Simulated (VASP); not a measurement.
OSZICAR of a VASP run on V:

File OSZICAR:
```
       N       E                     dE             d eps       ncg     rms          rms(c)
DAV:   1    -0.109023908748E+03   -0.10902E+03   -0.27411E-05  2898   0.284E-02    0.205E-02
DAV:   2    -0.109024169806E+03   -0.26106E-03   -0.18277E-03  3952   0.251E-01    0.181E-01
DAV:   3    -0.109023864057E+03    0.30575E-03   -0.14368E-03  4208   0.231E-01    0.667E-03
DAV:   4    -0.109023901673E+03   -0.37616E-04   -0.18616E-05  3284   0.275E-02    0.466E-03
DAV:   5    -0.109023897900E+03    0.37725E-05   -0.45468E-06  2674   0.187E-02    0.207E-03
DAV:   6    -0.109023897101E+03    0.79901E-06   -0.12412E-06  2128   0.103E-02
   1 F= -.10902390E+03 E0= -.10902404E+03  d E =0.434961E-03
```

**Question.** Which electronic solver shows in the log?

**Answer.** It is blocked Davidson (ALGO = Normal, or the opening steps of other solvers). The INCAR had ALGO = Normal.

**Question.** How was spin treated?

**Answer.** Without spin polarisation: there is no mag entry.

**Question.** Can the final energy be trusted as converged?

**Answer.** The calculation finished and met its thresholds. It stopped with EDIFF = 1E-6, NELM = 100 (r2SCAN meta-GGA, plane waves, VASP's PBE PAW potentials (set 64)). This is electronic convergence at a fixed geometry: the run is a single static step, and forces of up to 0.26 eV/Å remain on the atoms, so the energy is not that of a relaxed slab.

The cell is a thin slab with vacuum, built from V (bcc): (211) face. The run is not spin-polarised, so no magnetic state was tried.
